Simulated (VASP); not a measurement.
A run of VASP 6.6.1 is set up as follows.

Contents of INCAR:

```
SYSTEM = Na2Nb2Se4Cl
PREC     = Accurate       ! precision mode
ENCUT    = 520            ! plane-wave cutoff, eV
EDIFF    = 1E-7           ! SCF threshold, eV
ISMEAR   = 0              ! smearing method
SIGMA    = 0.1            ! smearing width, eV
LREAL    = .False.        ! projectors in reciprocal space
LASPH    = .True.         ! aspherical terms in the spheres
NELM     = 100            ! most SCF steps
ALGO     = Fast           ! electronic algorithm
ISIF     = 2              ! what is computed and relaxed
LWAVE    = .False.        ! write WAVECAR
LCHARG   = .False.        ! write CHGCAR
GGA      = PE             ! functional
NBANDS   = 46             ! bands
```

KPOINTS

```
regular mesh
0
Gamma
  5 5 1
  0 0 0
```

The input POSCAR:

```
Na2Nb2Se4Cl
1.0
    1.7703330000      3.0744260000      0.0781340000
   -1.7366670000      3.0549890000      0.0360800000
    0.1859030000      0.2915000000     15.6737690000
Se Nb Na Cl
4 2 2 1
Direct
    0.3307135685      0.2811463824      0.1396346510
    0.6835916697      0.6975104954      0.6346727497
    0.2925402574      0.2610668307      0.3155757475
    0.6347288259      0.6808441967      0.8545545899
    0.9785231670      0.9484194256      0.2385215131
    1.0142793581     -0.0368706564      0.7414120745
    0.9970810175      0.0643203882     -0.0077800437
    1.0533823705     -0.0362687011      0.5344333961
    0.7244064841      0.7548873829      0.4729956073
```

Potentials or basis: VASP PAW PBE potentials, release 64 (Se, Nb_sv, Na_pv, Cl).

Launch:

```sh
$ cat potpaw_PBE.64/Se/POTCAR potpaw_PBE.64/Nb_sv/POTCAR potpaw_PBE.64/Na_pv/POTCAR potpaw_PBE.64/Cl/POTCAR > POTCAR
$ mpirun -np 1 vasp_std > vasp.out
```

(1) Predict the largest force.

(2) What does it give for the pressure?

(3) Predict the band gap on the k mesh.

Results:

(1) 7.622 eV/Å.

(2) 21.2 GPa.

(3) none (metal or under the smearing width).

Caveat: the k mesh is coarse (spacing up to 0.41 Å⁻¹), so the values aren't converged; so large a pressure means that the cell lies far from this level's equilibrium, or that cutoff or potentials fall short; an odd number of electrons without spin polarisation forces a metal; a magnetic or distorted state may lie lower.

The PBE single point behind this (9 atoms in its input) took 3.1 min of wall time on one MPI rank of Intel Xeon 6975P-C (Granite Rapids). The host was shared, so the time is rough.
